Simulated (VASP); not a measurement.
These are PBE GGA with D3 dispersion (Becke-Johnson damping), VASP's PBE PAW potentials (set 64) (plane waves; VASP) values and carry that method's errors.

A VASP calculation is set up with these files.

### INCAR
```
SYSTEM  =  WS2 on Bi
PREC  =  Normal; ENCUT  =  350; LREAL  =  Auto
LASPH  =  .TRUE.; SYMPREC  =  1E-4
EDIFF  =  1E-6; NELM  =  100; NELMIN  =  4
ALGO  =  Normal; LMAXMIX  =  6
ISMEAR  =  1; SIGMA  =  0.1
GGA  =  PE; IVDW  =  12
LWAVE  =  .FALSE.; LCHARG  =  .FALSE.; LORBIT  =  11
LVHAR  =  .TRUE.
DIPOL  =  0.5 0.5 0.5
LDIPOL  =  .TRUE.; IDIPOL  =  3
```

**POSCAR**
```
WS2 on Bi
1
    9.4500000000     0.0000000000     0.0000000000
   -4.7250000000     8.1839400000     0.0000000000
    0.0000000000     0.0000000000    26.6044000000
Bi W S
16 9 18
Direct
  0.0000000000   0.0000000000   0.2848896942
  0.1662870410   0.3325730821   0.3434013082
  0.3296150132   0.1648080066   0.4276948766
  0.0000000000   0.0000000000   0.4870437273
  0.0003300473   0.5001650237   0.2856070822
  0.1662870410   0.8337129590   0.3434013082
  0.3333330000   0.6666670000   0.4300501276
  0.9946343871   0.4973171935   0.4846951270
  0.4998349763   0.9996699527   0.2856070822
  0.6666670000   0.3333330000   0.3433514200
  0.8351919934   0.1648080066   0.4276948766
  0.5026828065   0.0053656129   0.4846951270
  0.4998349763   0.5001650237   0.2856070822
  0.6674269179   0.8337129590   0.3434013082
  0.8351919934   0.6703849868   0.4276948766
  0.5026828065   0.4973171935   0.4846951270
  0.2222172489   0.1111086245   0.6585838762
  0.2222093553   0.4444187106   0.6599772342
  0.2222093553   0.7777906447   0.6599772342
  0.5555051067   0.1110092133   0.6589599676
  0.5555051067   0.4444948933   0.6589599676
  0.5555812894   0.7777906447   0.6599772342
  0.8888913755   0.1111086245   0.6585838762
  0.8889907867   0.4444948933   0.6589599676
  0.8888913755   0.7777827511   0.6585838762
  0.1103482420   0.2206964839   0.7183576750
  0.1117885835   0.2235771670   0.5995628172
  0.1097883802   0.5548946901   0.7191234842
  0.1126267678   0.5563138839   0.6008945465
  0.1103482420   0.8896517580   0.7183576750
  0.1117885835   0.8882114165   0.5995628172
  0.4442249768   0.2221124884   0.7180777470
  0.4447312088   0.2223656044   0.5991646018
  0.4451053099   0.5548946901   0.7191234842
  0.4436861161   0.5563138839   0.6008945465
  0.4451053099   0.8902116198   0.7191234842
  0.4436861161   0.8873732322   0.6008945465
  0.7778875116   0.2221124884   0.7180777470
  0.7776343956   0.2223656044   0.5991646018
  0.7778875116   0.5557750232   0.7180777470
  0.7776343956   0.5552687912   0.5991646018
  0.7793035161   0.8896517580   0.7183576750
  0.7764228330   0.8882114165   0.5995628172
```

File KPOINTS:
```
Automatic mesh
0
Gamma
3 3 1
0 0 0
```

POTCAR, in this order: Bi W S (PBE.64 set). Program: vasp_std. Read from the step before: WAVECAR.

The resulting files:

OSZICAR:
```
       N       E                     dE             d eps       ncg     rms          rms(c)
DAV:   1    -0.273145638599E+03   -0.27315E+03   -0.43468E-04  1228   0.348E-02    0.324E-02
DAV:   2    -0.273145761497E+03   -0.12290E-03   -0.24202E-03  1340   0.813E-02    0.569E-02
DAV:   3    -0.273145534723E+03    0.22677E-03   -0.78872E-04  1332   0.486E-02    0.624E-03
DAV:   4    -0.273145536026E+03   -0.13030E-05   -0.23079E-05   916   0.561E-03    0.429E-03
DAV:   5    -0.273145536172E+03   -0.14606E-06   -0.21167E-06   732   0.214E-03
   1 F= -.28844730E+03 E0= -.28844878E+03  d E =0.443479E-02
```

File OUTCAR:
```
------------------------ aborting loop because EDIFF is reached ----------------------------------------
 Edisp (eV)  -15.30177
  FORCE on cell =-STRESS in cart. coord.  units (eV):
  Direction    XX          YY          ZZ          XY          YZ          ZX
  --------------------------------------------------------------------------------------
  Total     -14.64419   -14.64419    -1.77260     0.00000    -0.00000     0.00000
  in kB     -11.40324   -11.40324    -1.38030     0.00000    -0.00000     0.00000
  external pressure =       -8.06 kB  Pullay stress =        0.00 kB
  volume of cell :     2057.54
      direct lattice vectors                 reciprocal lattice vectors
     9.450000000  0.000000000  0.000000000     0.105820106  0.061095267  0.000000000
    -4.725000000  8.183940000  0.000000000     0.000000000  0.122190534  0.000000000
     0.000000000  0.000000000 26.604400000     0.000000000  0.000000000  0.037587767
 POSITION                                       TOTAL-FORCE (eV/Angst)
 -----------------------------------------------------------------------------------
      0.00000      0.00000      7.57932         0.000000      0.000000      0.016800
      0.00000      2.72176      9.13599         0.000000     -0.004012      0.011163
      2.33614      1.34878     11.37857         0.005805      0.003351     -0.011200
      0.00000      0.00000     12.95751         0.000000      0.000000      0.012567
     -2.36016      4.09332      7.59841        -0.010116     -0.005840      0.004768
     -2.36788      6.82306      9.13599        -0.003474      0.002006      0.011163
     -0.00000      5.45596     11.44123         0.000000      0.000000     -0.025860
      7.04947      4.07001     12.89502         0.007729      0.004463      0.024774
     -0.00000      8.18124      7.59841         0.000000      0.011681      0.004768
      4.72500      2.72798      9.13466         0.000000     -0.000000      0.017465
      7.11385      1.34878     11.37857        -0.005805      0.003351     -0.011200
      4.72500      0.04391     12.89502         0.000000     -0.008925      0.024774
      2.36016      4.09332      7.59841         0.010116     -0.005840      0.004768
      2.36789      6.82306      9.13599         0.003474      0.002006      0.011163
      4.72500      5.48639     11.37857         0.000000     -0.006703     -0.011200
      2.40053      4.07001     12.89502        -0.007729      0.004463      0.024774
      1.57496      0.90931     17.52123        -0.006729     -0.003885      0.042319
      0.00000      3.63710     17.55830        -0.000000     -0.011889      0.039527
     -1.57518      6.36539     17.55830        -0.010296      0.005945      0.039527
      4.72500      0.90849     17.53123         0.000000      0.028631      0.004565
      3.14928      3.63772     17.53123         0.024795     -0.014316      0.004565
      1.57518      6.36539     17.55830         0.010296      0.005945      0.039527
      7.87504      0.90931     17.52123         0.006729     -0.003885      0.042319
      6.30072      3.63772     17.53123        -0.024795     -0.014316      0.004565
      4.72500      6.36533     17.52123        -0.000000      0.007771      0.042319
      0.00000      1.80617     19.11147         0.000000     -0.008426     -0.039385
      0.00000      1.82974     15.95101         0.000000      0.011536      0.001155
     -1.58438      4.54122     19.13185         0.007714      0.004453     -0.035721
     -1.56426      4.55284     15.98644         0.005309      0.003065     -0.038457
     -3.16081      7.28086     19.11147        -0.007297      0.004213     -0.039385
     -3.14040      7.26907     15.95101         0.009991     -0.005768      0.001155
      3.14844      1.81776     19.10403        -0.005834     -0.003368     -0.024350
      3.15203      1.81983     15.94041         0.010852      0.006265      0.013850
      1.58437      4.54122     19.13185        -0.007714      0.004453     -0.035721
      1.56425      4.55284     15.98644        -0.005309      0.003065     -0.038457
     -0.00000      7.28544     19.13185         0.000000     -0.008907     -0.035721
     -0.00000      7.26221     15.98644         0.000000     -0.006130     -0.038457
      6.30156      1.81776     19.10403         0.005834     -0.003368     -0.024350
      6.29797      1.81983     15.94041        -0.010852      0.006265      0.013850
      4.72500      4.54843     19.10403         0.000000      0.006737     -0.024350
      4.72500      4.54429     15.94041         0.000000     -0.012531      0.013850
      3.16081      7.28086     19.11147         0.007297      0.004213     -0.039385
      3.14040      7.26907     15.95101        -0.009991     -0.005768      0.001155
 -----------------------------------------------------------------------------------
    total drift:                                0.015147     -0.008748      0.031854
  FREE ENERGIE OF THE ION-ELECTRON SYSTEM (eV)
  ---------------------------------------------------
  free  energy   TOTEN  =      -288.4473012069 eV

  energy  without entropy=     -288.4517359954  energy(sigma->0) =     -288.44877947

 total charge

# of ion       s       p       d       tot
------------------------------------------
    1        1.736   1.866   0.039   3.642
    2        1.738   1.879   0.064   3.682
    3        1.740   1.884   0.066   3.691
    4        1.746   1.850   0.048   3.644
    5        1.736   1.866   0.040   3.642
    6        1.738   1.879   0.064   3.682
    7        1.741   1.864   0.063   3.668
    8        1.747   1.859   0.047   3.653
    9        1.736   1.866   0.040   3.642
   10        1.738   1.877   0.063   3.679
   11        1.740   1.884   0.066   3.691
   12        1.747   1.859   0.047   3.653
   13        1.736   1.866   0.040   3.642
   14        1.738   1.879   0.064   3.682
   15        1.740   1.884   0.066   3.691
   16        1.747   1.859   0.047   3.653
   17        0.566   0.718   4.275   5.559
   18        0.568   0.719   4.287   5.574
   19        0.568   0.719   4.287   5.574
   20        0.566   0.718   4.280   5.565
   21        0.566   0.718   4.280   5.565
   22        0.568   0.719   4.287   5.574
   23        0.566   0.718   4.275   5.559
   24        0.566   0.718   4.280   5.565
   25        0.566   0.718   4.275   5.559
   26        1.360   2.361   0.000   3.721
   27        1.360   2.359   0.000   3.719
   28        1.359   2.359   0.000   3.719
   29        1.363   2.365   0.000   3.729
   30        1.360   2.361   0.000   3.721
   31        1.360   2.359   0.000   3.719
   32        1.360   2.362   0.000   3.721
   33        1.361   2.356   0.000   3.717
   34        1.359   2.359   0.000   3.719
   35        1.363   2.365   0.000   3.729
   36        1.359   2.359   0.000   3.719
   37        1.363   2.365   0.000   3.729
   38        1.360   2.362   0.000   3.721
   39        1.361   2.356   0.000   3.717
   40        1.360   2.362   0.000   3.721
...
```
(Selected blocks of OUTCAR.)

This is a static run: its electronic loop converged, but the ions were not moved, and forces of up to 0.043 eV/Å remain.

The cell is a stack of two materials on one in-plane lattice, with the Bi slab stretched in the plane to fit WS2.
